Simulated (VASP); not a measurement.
Consider the following.

```
CELL_PARAMETERS angstrom
      5.02153     0.00000     0.00000
      0.00000     5.02153     0.00000
      0.00000     0.00000     7.01172
ATOMIC_POSITIONS crystal
  Si 0.20071 0.20071 0.00000
  Si 0.29929 0.70071 0.75000
  Si 0.79929 0.79929 0.50000
  Si 0.70071 0.29929 0.25000
  O  0.60381 0.73911 0.67882
  O  0.76089 0.10381 0.42882
  O  0.39619 0.26089 0.17882
  O  0.23911 0.89619 0.92882
  O  0.10381 0.76089 0.57118
  O  0.26089 0.39619 0.82118
  O  0.89619 0.23911 0.07118
  O  0.73911 0.60381 0.32118
```

Calculation: PBEsol GGA, VASP's PBE PAW potentials (set 64) (plane waves; VASP). Run with 520 eV cut-off, 6×6×4 Γ-centred mesh, Gaussian smearing of 0.010 eV, potentials Si O.

Problem. Give the direction-averaged independent-particle dielectric function (no local fields, no excitons; a broadening of 0.1 eV leaves a tail below the gap, and fine structure carries the noise of the k-mesh).

Solution. 
```json
[
 {"ħω (eV)": "0.00", "ε₁": "2.34", "ε₂": "0.00"},
 {"ħω (eV)": "0.50", "ε₁": "2.34", "ε₂": "0.00"},
 {"ħω (eV)": "1.10", "ε₁": "2.35", "ε₂": "0.00"},
 {"ħω (eV)": "1.70", "ε₁": "2.37", "ε₂": "0.00"},
 {"ħω (eV)": "2.30", "ε₁": "2.39", "ε₂": "0.01"},
 {"ħω (eV)": "2.90", "ε₁": "2.42", "ε₂": "0.01"},
 {"ħω (eV)": "3.50", "ε₁": "2.47", "ε₂": "0.01"},
 {"ħω (eV)": "4.10", "ε₁": "2.52", "ε₂": "0.01"},
 {"ħω (eV)": "4.60", "ε₁": "2.58", "ε₂": "0.01"},
 {"ħω (eV)": "5.20", "ε₁": "2.67", "ε₂": "0.02"},
 {"ħω (eV)": "5.80", "ε₁": "2.80", "ε₂": "0.03"},
 {"ħω (eV)": "6.40", "ε₁": "2.98", "ε₂": "0.05"},
 {"ħω (eV)": "7.00", "ε₁": "3.27", "ε₂": "0.10"},
 {"ħω (eV)": "7.60", "ε₁": "3.70", "ε₂": "0.47"},
 {"ħω (eV)": "8.20", "ε₁": "3.76", "ε₂": "0.82"},
 {"ħω (eV)": "8.80", "ε₁": "3.93", "ε₂": "2.09"},
 {"ħω (eV)": "9.30", "ε₁": "3.70", "ε₂": "2.55"},
 {"ħω (eV)": "9.90", "ε₁": "3.06", "ε₂": "2.84"},
 {"ħω (eV)": "10.50", "ε₁": "1.96", "ε₂": "2.45"},
 {"ħω (eV)": "11.10", "ε₁": "1.85", "ε₂": "2.06"},
 {"ħω (eV)": "11.70", "ε₁": "1.62", "ε₂": "2.19"},
 {"ħω (eV)": "12.30", "ε₁": "1.53", "ε₂": "1.91"},
 {"ħω (eV)": "12.90", "ε₁": "1.70", "ε₂": "1.80"},
 {"ħω (eV)": "13.50", "ε₁": "1.58", "ε₂": "1.98"}
]
```
ε₂ peaks at 9.4 eV (height 2.7), 10.0 eV (height 3.0); ε₁(0) averages 2.34, so the electronic refractive index below the gap tends to √2.34 = 1.53.

The structure comes from a computed database's SiO2 entry (P4_32_12); how it stands against other phases isn't given here. It was relaxed first.
